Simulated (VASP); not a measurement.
# 1T-MnCl2 under 1T-ZrS2, AA in VASP

Aim: model 1T-MnCl2 under 1T-ZrS2, AA by a slab and find how far its highest filled level lies below the vacuum.

Calculated with VASP 6.6.1; PBE with D3(BJ), spin-polarised from a ferromagnetic start; plane waves and PAW (Cl, Mn, S, Zr_sv).

This is a report of a sequence of runs, with most program output left out.

**1. Set-up**

The cell holds 6 atoms: 2 Cl, 1 Mn, 2 S and 1 Zr. Cell: a = 3.700 Å, b = 3.700 Å, c = 26.160 Å, α = 90.0°, β = 90.0°, γ = 120.0°. Vacuum lies along c.

**2. Relaxing the slab**

The sheet's cell relaxes in its plane with the atoms, while the vacuum is kept.

The input, INCAR:

```
SYSTEM = ZrMnS2Cl2
PREC = Normal
ENCUT = 400
EDIFF = 1E-05
NELM = 120
ISMEAR = -1
SIGMA = 0.05
LREAL = .FALSE.
ALGO = Fast
GGA = PE
IVDW = 12
NBANDS = 31
ISPIN = 2
MAGMOM = 0.6 0.6 4 0.6 0.6 0.6
LMAXMIX = 4
LORBIT = 11
LWAVE = .FALSE.
LCHARG = .FALSE.
KPAR = 2
IBRION = 2
NSW = 40
ISIF = 3
EDIFFG = -0.02
POTIM = 0.4
IDIPOL = 3
LDIPOL = .TRUE.
DIPOL = 0.5 0.5 0.489
LATTICE_CONSTRAINTS = .TRUE. .TRUE. .FALSE.
```

The input, POSCAR:

```
ZrMnS2Cl2
1.0
    3.7000000000      0.0000000000      0.0000000000
   -1.8500000000      3.2042939940      0.0000000000
    0.0000000000      0.0000000000     26.1595386706
Cl Mn S Zr
2 1 2 1
Direct
    0.6666666667      0.3333333333      0.3440427644
    0.3333333333      0.6666666667      0.4189192584
    0.0000000000      0.0000000000      0.3814810114
    0.6666666667      0.3333333333      0.5355115286
    0.3333333333      0.6666666667      0.6559572356
    0.0000000000      0.0000000000      0.5957343821
```

The input, KPOINTS:

```
Automatic mesh
0
Gamma
12 12 1
0 0 0
```

The projector-augmented-wave data sets are Cl, Mn, S and Zr_sv (PBE family, release 64).

On the command line:

```bash
> mpirun -np 2 vasp_std
```

Wall time 31 min (2 MPI ranks of AMD EPYC 7R43, shared host); peak memory 0.73 GiB.

The steps of the relaxation (22 of 40):

```tsv
step	energy less that of the first step (eV)	largest force (eV/Å)	pressure (GPa)	volume (Å³)
1	0.0000	3.6649	2.42	310.14
3	-0.8877	1.3861	-2.01	336.67
5	-1.5037	0.4969	0.48	311.12
7	-1.5409	0.3946	0.23	309.82
8	-1.5574	0.3103	-0.45	308.09
10	-1.5749	0.2115	0.19	302.14
12	-1.5784	0.0954	0.06	301.73
14	-1.5793	0.0645	0.08	301.22
16	-1.5796	0.0622	0.18	300.68
18	-1.5802	0.0450	0.15	301.21
20	-1.5812	0.0928	0.00	302.41
21	-1.5811	0.1115	-0.06	303.01
23	-1.5811	0.0967	-0.03	302.52
25	-1.5820	0.1004	0.04	302.46
27	-1.5826	0.1223	0.10	302.40
29	-1.5855	0.0544	0.00	302.77
31	-1.5861	0.0584	-0.05	303.00
33	-1.5859	0.0617	-0.08	303.11
34	-1.5858	0.0495	-0.08	303.06
36	-1.5870	0.0685	-0.01	302.12
38	-1.5873	0.1101	0.09	300.94
40	-1.5872	0.0876	0.07	301.53
```

```tsv
cell as run	before	after	change
a (Å)	3.700	3.648	-1.4 %
b (Å)	3.700	3.648	-1.4 %
```

The atoms that moved most (Å, along periodic axes as changes of fractional coordinates times the final cell, across vacuum about the mean position):

```tsv
atom	dx	dy	dz	length
Cl1	0.000	0.000	-0.498	0.498
Cl2	0.000	0.000	0.340	0.340
S4	0.000	0.000	0.203	0.203
Zr6	0.000	0.000	0.076	0.076
Mn3	0.000	0.000	-0.073	0.073
S5	0.000	0.000	-0.048	0.048
```

Final coordinates:

```xyz
6
Lattice="3.6482 0.0000 0.0000 -1.8241 3.1595 0.0000 0.0000 0.0000 26.1595" Properties=species:S:1:pos:R:3
Cl    1.8241    1.0532    8.5021
Cl    0.0000    2.1063   11.2991
Mn    0.0000    0.0000    9.9062
S     1.8241    1.0532   14.2121
S     0.0000    2.1063   17.1112
Zr    0.0000    0.0000   15.6598
```

The run used up its steps with a largest force of 0.09 eV/Å at its last finished step, so it is continued.

**3. Going on with the relaxation**

The relaxation goes on from its last finished geometry.

Changes to INCAR since step 2:

```diff
@@ -19,3 +19,3 @@
 KPAR = 2
-IBRION = 2
+IBRION = 1
 NSW = 40
@@ -23,3 +23,3 @@
 EDIFFG = -0.02
-POTIM = 0.4
+POTIM = 0.3
 IDIPOL = 3
```

The input, POSCAR:

```
ZrMnS2Cl2
1.0
    3.6482291961      0.0000000000      0.0000000000
   -1.8241145980      3.1594591626      0.0000000000
    0.0000000000      0.0000000000     26.1595386706
Cl Mn S Zr
2 1 2 1
Direct
    0.6666666667      0.3333333333      0.3250089313
    0.3333333333      0.6666666667      0.4319303923
    0.0000000000      0.0000000000      0.3786823045
    0.6666666667      0.3333333333      0.5432866458
    0.3333333333      0.6666666667      0.6541098520
    0.0000000000      0.0000000000      0.5986280545
```

KPOINTS is that of step 2.

On the command line:

```bash
> mpirun -np 2 vasp_std
```

Elapsed: 3.4 min, on 2 MPI ranks; peak memory 0.69 GiB.

The cell holds one magnetic atom, so no antiferromagnetic order fits into it. The gap is read on the k-mesh alone, so it is an upper bound where the band edges lie off the mesh. LASPH is off, so gradient terms of the non-spherical density inside the spheres are left out; for open d or f shells this can shift gaps and moments. The data set Mn keeps the semicore shell frozen, which is cheaper and a little less accurate. The run keeps the 6 symmetry operations of its start, so it cannot find a distortion of lower symmetry.

Relaxation path:

```tsv
step	energy less that of the first step (eV)	largest force (eV/Å)	pressure (GPa)	volume (Å³)
1	0.0000	0.0896	0.02	301.53
2	-0.0004	0.0589	0.02	301.48
3	-0.0008	0.0100	-0.02	301.38
```

```tsv
cell as run	before	after	change
a (Å)	3.648	3.647	-0.0 %
b (Å)	3.648	3.647	-0.0 %
```

The relaxed structure:

```xyz
6
Lattice="3.6474 0.0000 0.0000 -1.8237 3.1587 0.0000 0.0000 0.0000 26.1595" Properties=species:S:1:pos:R:3
Cl    1.8237    1.0529    8.5023
Cl    0.0000    2.1058   11.2971
Mn    0.0000    0.0000    9.9058
S     1.8237    1.0529   14.2061
S     0.0000    2.1058   17.1187
Zr    0.0000    0.0000   15.6605
```

Numbers from this step:

| Property | Result |
| --- | --- |
| electronic cycles | 42 |
| electrons | 45 |
| free energy (TOTEN) | -38.82 eV |
| Fermi energy | -1.451 eV |
| moment of the cell, from the last line of the log | 5.000 μB |
| metallic | no |
| dipole moment | 0, 0, 0.006124 e·Å |
| gap on the k-mesh | 1.052 eV |
| least direct gap on the k-mesh | 1.151 eV |

Spin moment in the PAW sphere by atom:

```tsv
atom	spin moment in the PAW sphere (μB)
Cl1	0.10
Cl2	0.10
Mn3	4.43
S4	0.00
S5	0.00
Zr6	0.00
```

The run ended after 3 ionic steps, 0.001 eV below its first step, once forces and stress met EDIFFG = -0.02.

**4. Vacuum level and density of states**

A static run writes the electrostatic potential without exchange and correlation (LVHAR), which is flat in the vacuum and gives the level to count from. The dipole correction cancels the field that unlike faces would set up across the vacuum.

The input, INCAR:

```
SYSTEM = ZrMnS2Cl2
PREC = Normal
ENCUT = 360
EDIFF = 1E-06
NELM = 120
ISMEAR = -1
SIGMA = 0.05
LREAL = .FALSE.
ALGO = Fast
GGA = PE
IVDW = 12
NBANDS = 41
ISPIN = 2
MAGMOM = 0.6 0.6 4 0.6 0.6 0.6
LMAXMIX = 4
LORBIT = 11
LWAVE = .FALSE.
LCHARG = .TRUE.
IDIPOL = 3
LDIPOL = .TRUE.
DIPOL = 0.5 0.5 0.489
LVHAR = .TRUE.
LVACPOTAV = .TRUE.
LELF = .TRUE.
NEDOS = 1500
```

The input, POSCAR:

```
ZrMnS2Cl2
1.0
    3.6473705875      0.0000000000      0.0000000000
   -1.8236852937      3.1587155857      0.0000000000
    0.0000000000      0.0000000000     26.1595386706
Cl Mn S Zr
2 1 2 1
Direct
    0.6666666667      0.3333333333      0.3250157519
    0.3333333333      0.6666666667      0.4318540186
    0.0000000000      0.0000000000      0.3786705695
    0.6666666667      0.3333333333      0.5430562207
    0.3333333333      0.6666666667      0.6543956123
    0.0000000000      0.0000000000      0.5986540074
```

KPOINTS is that of step 3.

On the command line:

```bash
> mpirun -np 2 vasp_std
```

It took 5.2 min on 2 MPI ranks; peak memory 0.49 GiB.

With spin, VASP writes an ELF for each channel.

This step gave:

- electronic cycles: 43
- Fermi energy: -1.449 eV
- moment of the cell, from the last line of the log: 5 μB
- dipole moment: 0, 0, 0.005478 e·Å
- vacuum levels: 4.38, 4.294 eV
- ionisation potentials of the upper and lower face: 6.358, 6.272 eV
- electron affinities of the upper and lower face: 5.308, 5.222 eV
- gap on the k-mesh: 1.050 eV
- least direct gap on the k-mesh: 1.147 eV

The density of states has structure finer than the step of the table below, so its rows give means over 0.5 eV, whole bins alone (the curve runs from -12.0 to 9.04 eV). Peaks (eV: height): total up -3.89: 5.44, -3.06: 5.25, -1.61: 5.81, -0.21: 6.06; total down -2.97: 6.85, -2.58: 5.04, 2.59: 6.06, 3.08: 6.70; Cl s up -4.86: 0.0452, 5.22: 0.0665, 6.10: 0.0509, 6.36: 0.0568; Cl s down -4.37: 0.0498, 5.97: 0.0518, 6.45: 0.0868, 6.76: 0.0815; Cl p up -4.59: 1.70, -3.89: 1.92, -3.10: 1.30, -0.17: 1.63.

Table of density of states by energy, zero at the valence-band top; means over each step; 7 of 21 lines; values in states/eV/cell:

```tsv
energy (eV)	total up	total down	Cl s up	Cl s down	Cl p up	Cl p down	Mn s up
-11.5	2.57	2.57	7.6e-4	8.7e-4	3.8e-4	3.3e-4	0
-11.0	0.692	0.696	9.3e-5	1.1e-4	4.2e-5	2.5e-5	0
-10.5	5.9e-5	5.9e-5	0	0	0	0	0
-10.0	0	0	0	0	0	0	0
-9.5	0	0	0	0	0	0	0
-9.0	0	0	0	0	0	0	0
-8.5	0	0	0	0	0	0	0
-8.0	0	0	0	0	0	0	0
-7.5	0	0	0	0	0	0	0
-7.0	0	0	0	0	0	0	0
-6.5	0	0	0	0	0	0	0
-6.0	4.1e-4	0	0	0	1.4e-4	0	3.3e-5
-5.5	0.390	3.5e-4	0.00239	0	0.160	1.6e-4	0.0325
-5.0	1.56	0.411	0.0290	0.00242	0.650	0.190	0.112
-4.5	2.21	2.20	0.0109	0.0311	0.903	0.986	0.0178
-4.0	3.70	2.11	0.00586	0.00700	1.23	0.708	0.0120
-3.5	3.21	2.82	0.0114	0.00394	0.872	0.779	0.00867
-3.0	3.87	5.34	0.00896	0.00605	0.997	2.14	0.00371
-2.5	3.30	4.37	0.00345	0.00620	0.527	1.34	0.00128
-2.0	4.79	3.02	0.00620	0.00193	0.291	0.665	0.0131
-1.5	4.20	0.933	0.00120	1.8e-4	0.427	0.0112	0.00846
-1.0	1.69	1.67	0.00126	5.7e-4	0.0198	0.0128	5.4e-4
-0.5	2.64	1.03	0.0137	8.9e-4	0.470	0.0129	5.1e-4
0.0	2.42	0.0826	0.00946	1.2e-5	0.690	1.6e-4	1.9e-4
0.5	0.00130	2.1e-4	0	0	3.8e-4	0	0
1.0	0.188	0.189	5.9e-5	8.6e-5	4.1e-4	1.4e-4	5.3e-5
1.5	0.831	1.03	2.4e-4	6.8e-4	0.00178	0.00614	1.4e-4
2.0	1.04	3.14	1.9e-4	0.00225	0.00151	0.0569	5.9e-5
2.5	0.784	4.42	6.0e-4	0.00257	0.00149	0.0899	2.8e-4
3.0	1.25	4.55	8.8e-4	0.0268	0.00258	0.293	4.3e-4
3.5	1.81	2.55	3.1e-4	0.00948	0.00141	0.0640	4.4e-4
4.0	0.185	0.114	0.0104	2.7e-6	0.00840	9.7e-5	0.0139
4.5	0.819	0.721	0.0186	0.00513	0.0226	0.00433	0.0289
5.0	2.31	1.70	0.0341	0.0133	0.107	0.0112	0.184
5.5	1.92	0.915	0.0374	0.0177	0.206	0.0176	0.320
6.0	1.63	1.54	0.0359	0.0338	0.0511	0.0516	0.0293
6.5	1.63	2.27	0.0345	0.0654	0.0489	0.153	0.0130
7.0	1.58	2.41	0.0215	0.0430	0.0457	0.132	0.00528
7.5	2.65	2.11	0.0277	0.0209	0.0890	0.0482	0.00767
8.0	2.89	2.61	0.0131	0.0200	0.0873	0.0666	0.0106
8.5	3.47	2.87	0.00886	0.0107	0.122	0.0787	0.00791
```

Zero at the Fermi level. Planar average of the electrostatic potential against height:

```tsv
height (Å)	planar average of the electrostatic potential (eV)
0.0	5.75
0.5	5.74
1.0	5.74
1.5	5.74
2.0	5.74
2.5	5.74
3.0	5.74
3.5	5.74
4.0	5.74
4.5	5.74
5.0	5.74
5.5	5.74
6.0	5.73
6.5	5.70
7.0	5.49
7.5	4.39
8.0	-2.21
8.5	-9.60
9.0	-5.56
9.5	-3.69
10.0	-4.65
10.5	-3.31
11.0	-8.23
11.5	-7.96
12.0	1.63
12.5	4.84
13.0	4.73
13.5	1.35
14.0	-8.29
14.5	-9.17
15.0	-8.06
15.5	-13.7
16.0	-12.1
16.5	-7.03
17.0	-10.2
17.5	-5.16
18.0	3.42
18.5	5.33
19.0	5.73
19.5	5.81
20.0	5.83
20.5	5.83
21.0	5.83
21.5	5.83
22.0	5.83
22.5	5.83
23.0	5.83
23.5	5.83
24.0	5.83
24.5	5.83
25.0	5.83
25.5	5.83
26.0	5.76
```

Density of states in the PAW spheres, an atom over height of the layer and energy from the Fermi level.

Values in states/eV, 22 rows by 6 columns, each cell a mean:
```
0.00 0.00 0.00 0.01 0.11 0.01
0.00 0.00 0.00 0.00 0.00 0.00
0.08 0.27 0.08 0.02 0.00 0.02
0.57 2.23 0.60 0.24 0.04 0.23
0.10 0.40 0.10 0.57 0.11 0.58
0.01 0.05 0.02 0.83 0.26 0.87
0.18 1.79 0.18 0.53 0.20 0.54
0.27 3.36 0.28 0.52 0.35 0.54
0.73 1.01 0.74 1.02 0.93 1.00
1.11 0.36 0.95 0.73 0.81 0.72
1.63 0.66 1.55 0.62 0.57 0.69
1.09 0.50 0.90 0.55 0.53 0.61
0.94 0.95 0.85 0.35 0.30 0.30
0.84 0.74 0.99 0.22 0.17 0.15
0.90 0.53 1.08 0.06 0.04 0.02
0.47 0.31 0.58 0.01 0.00 0.00
0.16 0.13 0.19 0.00 0.00 0.00
0.01 0.01 0.01 0.00 0.00 0.00
0.00 0.00 0.00 0.00 0.00 0.00
0.00 0.00 0.00 0.00 0.00 0.00
0.00 0.00 0.00 0.00 0.00 0.00
0.00 0.00 0.00 0.00 0.00 0.00
```
Columns: height of the layer (Å) from 8.5 to 17.1 (not evenly spaced); rows upwards: energy from the Fermi level (eV) from -7.9 to 0.5.

Spin density in the ca plane at fractional y = 0.000, with atoms of Mn and Zr within 0.2 Å of it.

Ten even steps from '0' (0.0 e/Å³) to '9' (5.1 e/Å³), each cell a mean:
```
00000003762000000000000000000000000000000000
00000001220000000000000000000000000000000000
00000000000000000000000000000000000000000000
00000000000000000000000000000000000000000000
00000000000000000000000000000000000000000000
00000000000000000000000000000000000000000000
00000000000000000000000000000000000000000000
00000000000000000000000000000000000000000000
00000002441000000000000000000000000000000000
00000004983000000000000000000000000000000000
```
Columns run along c (16.0 Å, from fractional 0.27 to 0.88 of the cell), rows up along a (3.6 Å). Atoms in or near the plane, at fractional coordinates: Mn at (0.38, 0.00), Zr at (0.60, 0.00).

Valence density in the ca plane at fractional y = 0.000, with atoms of Mn and Zr within 0.2 Å of it. It is the smooth field of the valence electrons, not physical close to the nuclei.

Values in e/Å³, 6 rows by 16 columns, each cell a mean:
```
0.0 0.1 0.9 2.3 0.1 0.0 0.0 0.1 2.5 2.4 0.1 0.0 0.0 0.0 0.0 0.0
0.0 0.1 0.2 0.3 0.2 0.1 0.1 0.2 0.5 0.5 0.2 0.0 0.0 0.0 0.0 0.0
0.0 0.3 0.2 0.1 0.3 0.1 0.1 0.3 0.2 0.2 0.3 0.1 0.0 0.0 0.0 0.0
0.0 0.2 0.2 0.1 0.3 0.1 0.1 0.3 0.2 0.2 0.3 0.1 0.0 0.0 0.0 0.0
0.0 0.1 0.3 0.6 0.1 0.0 0.0 0.2 0.9 0.9 0.2 0.0 0.0 0.0 0.0 0.0
0.0 0.0 1.3 3.3 0.1 0.0 0.0 0.1 3.1 3.0 0.1 0.0 0.0 0.0 0.0 0.0
```
Columns run along c (16.0 Å, from fractional 0.27 to 0.88 of the cell), rows up along a (3.6 Å). Atoms in or near the plane, at fractional coordinates: Mn at (0.38, 0.00), Zr at (0.60, 0.00).

Electrostatic potential energy in the ca plane at fractional y = 0.000, with atoms of Mn and Zr within 0.2 Å of it. With pseudopotentials it is smooth inside the atoms' cores, unlike the true potential.

Ten even steps from '0' (-44 eV) to '9' (4 eV), each cell a mean:
```
99999864234789999999871000058999999999999999
99999875446899999999985100378999999999999999
99999987778899999999987655788999999999999999
99999898888889999999888888888999999999999999
99998899999888999998888999988899999999999999
99998899999888999999888888888899999999999999
99999988888899999999988777888999999999999999
99999986567899999999986312588999999999999999
99999874335789999999873000168999999999999999
99999863224789999999871000058999999999999999
```
Columns run along c (16.0 Å, from fractional 0.27 to 0.88 of the cell; values clipped at the 3rd and 97th percentile), rows up along a (3.6 Å). Atoms in or near the plane, at fractional coordinates: Mn at (0.38, 0.00), Zr at (0.60, 0.00).

The map of layer states is cut here 0.5 eV above the Fermi level, so it leaves out the states above that.

The vacuum level lies 6.36 eV above the highest filled level at the upper face; the two faces differ by 0.09 eV, the step that the slab's dipole of 0.005 e·Å makes.

The program found no field-free point at its default tolerance, but its printed level agrees with the flat part of the planar average.

**5. The slab in a field, field -0.1**

A field across the slab, with the atoms held, gives the electronic response: the dipole changes linearly with the field, and the energy has a linear term from the slab's own dipole and a quadratic one from its polarisability.

The input, INCAR:

```
SYSTEM = ZrMnS2Cl2
PREC = Normal
ENCUT = 360
EDIFF = 1E-06
NELM = 120
ISMEAR = -1
SIGMA = 0.05
LREAL = .FALSE.
ALGO = Fast
GGA = PE
IVDW = 12
NBANDS = 31
ISPIN = 2
MAGMOM = 0.6 0.6 4 0.6 0.6 0.6
LMAXMIX = 4
LORBIT = 11
LWAVE = .FALSE.
LCHARG = .FALSE.
KPAR = 2
IDIPOL = 3
LDIPOL = .TRUE.
DIPOL = 0.5 0.5 0.489
EFIELD = -0.1
LVHAR = .TRUE.
```

POSCAR is that of step 4.

KPOINTS is that of step 4.

On the command line:

```bash
> mpirun -np 2 vasp_std
```

Wall time 3.8 min (2 MPI ranks); peak memory 0.63 GiB; 7.4 min of CPU time.

This step gave:

```yaml
electronic_cycles: 42
fermi_energy: -1.413 eV
dipole_moment: 0, 0, -0.0502 e·Å
gap_on_the_k_mesh: 1.1 eV
least_direct_gap_on_the_k_mesh: 1.284 eV
```

The planar average of the electrostatic potential oscillates, so the rows of the table below give means over windows of 1 Å about each position, cut where the curve ends. Its maxima inside the range that stand out by 2 % of the span (Å: eV): 6.3: 5.47, 9.3: -3.25, 10.5: -3.34, 12.8: 5.03, 14.8: -7.09, 16.5: -6.97, 25.4: 6.61. Its minima: 8.5: -9.78, 9.9: -4.80, 11.2: -9.82, 14.3: -10.3, 15.7: -14.2, 17.0: -10.2.

Zero at the Fermi level. Table of planar average of the electrostatic potential by height; means over each step:

```tsv
height (Å)	planar average of the electrostatic potential (eV)
0	4.89
1	4.96
2	5.06
3	5.16
4	5.26
5	5.36
6	5.45
7	5.16
8	-2.50
9	-6.14
10	-4.27
11	-7.31
12	0.199
13	4.25
14	-6.62
15	-9.43
16	-11.3
17	-8.50
18	2.22
19	5.82
20	6.06
21	6.17
22	6.27
23	6.37
24	6.47
25	6.57
26	5.93
```

VASP counts the dipole in electrons times Å, so a positive number points the physical dipole along −c. A positive EFIELD is likewise a physical field along −c.

Energy at zero smearing: -38.82138 eV.

**6. The slab in a field, field 0.1**

Changes to INCAR since step 5:

```diff
@@ -22,3 +22,3 @@
 DIPOL = 0.5 0.5 0.489
-EFIELD = -0.1
+EFIELD = 0.1
 LVHAR = .TRUE.
```

POSCAR is that of step 5.

KPOINTS is that of step 5.

On the command line:

```bash
> mpirun -np 2 vasp_std
```

Run time: 3.7 min. Hardware: 2 MPI ranks; peak memory 0.64 GiB.

This step gave:

* electronic cycles: 44
* Fermi energy: -1.465 eV
* moment of the cell, from the last line of the log: 5.000 μB
* dipole moment: 0, 0, 0.06154 e·Å
* gap on the k-mesh: 0.9265 eV
* least direct gap on the k-mesh: 1.012 eV

The planar average of the electrostatic potential oscillates, so the rows of the table below give means over windows of 1 Å about each position, cut where the curve ends. Its maxima inside the range that stand out by 2 % of the span (Å: eV): 9.3: -3.06, 10.5: -3.20, 12.7: 5.04, 14.8: -7.18, 16.5: -7.09, 19.4: 5.60. Its minima: 8.5: -9.56, 9.9: -4.63, 11.2: -9.70, 14.3: -10.3, 15.7: -14.3, 17.0: -10.3, 25.4: 5.03.

Zero at the Fermi level. Planar average of the electrostatic potential against height; means over each step:

height (Å), planar average of the electrostatic potential (eV) and a bar from the least value:
```
        0        6.6 ##############################
        1        6.5 ##############################
        2        6.4 ##############################
        3        6.3 ##############################
        4        6.2 #############################
        5        6.1 #############################
        6        6.0 #############################
        7        5.5 ############################
        8       -2.3 ###############
        9       -5.9 #########
       10       -4.1 ############
       11       -7.2 #######
       12        0.3 ####################
       13        4.2 ##########################
       14       -6.7 ########
       15       -9.5 ###
       16      -11.5 
       17       -8.6 #####
       18        2.1 ######################
       19        5.5 ############################
       20        5.6 ############################
       21        5.5 ############################
       22        5.4 ############################
       23        5.3 ############################
       24        5.2 ############################
       25        5.1 ############################
       26        5.6 ############################
```

Force by atom:

```tsv
atom	x (eV/Å)	y (eV/Å)	z (eV/Å)	size
Cl1	0.0000	0.0000	0.0134	0.0134
Cl2	0.0000	0.0000	0.0063	0.0063
Mn3	0.0000	0.0000	-0.0523	0.0523
S4	0.0000	0.0000	0.0096	0.0096
S5	0.0000	0.0000	0.0368	0.0368
Zr6	0.0000	0.0000	-0.0138	0.0138
```

Energy at zero smearing: -38.82248 eV.

**7. Putting the energies together**

This step: slab, PBE + D3(BJ); plane waves and PAW (VASP 6.6.1).

No new run; the numbers come from the runs before.

Numbers from this step:

- polarisability per area of the slab or monolayer: 0.6983 Å
- ionisation potential at the upper face: 6.358 eV

VASP counts both for electrons: a positive EFIELD is a field along -c, and a positive dipole, in electrons times A, points along -c. Field, by row:

```tsv
EFIELD (eV/Å)	dipole along z (e Å)	energy change (eV)
-0.1	-0.0502	-0.002234
0	0.005478	0
0.1	0.06154	-0.003331
```

The polarisability is the slope of the dipole against the field, as a volume for each unit of area.

**8. Results**

```
ionisation potential of the clean slab           : 6.36 eV
polarisability per area of the slab or monolayer : 0.698 Å
```

**Reading.** The ionisation potential is 6.36 eV at the upper face and 6.27 eV at the lower. The atom that ends on top (S) moved inwards by 0.04 Å, counted from the mean of all atoms. The largest moment is 4.43 μB. Semilocal band edges put the ionisation potential too low and the gap too small. The slab has a gap, so the level below the vacuum is counted from the highest filled level.

[Lines on the potential files, build, host, timing and source positions are cut from VASP's logs without a mark.]

[Logs are printed without paths, hosts, clocks, repeated set-up lines and the standing remarks that a program may print on its own settings, such as how far it seeks lower states.]

[Hosts, paths, dates, database ids (printed as entryN), source tags and the programs' standing remarks are cut or masked in the printed files.]

[Runs that stopped without an error message from VASP are left out.]

[In band tables of VASP the shares of atoms and orbitals are scaled to a sum of 1 inside the atoms' spheres.]
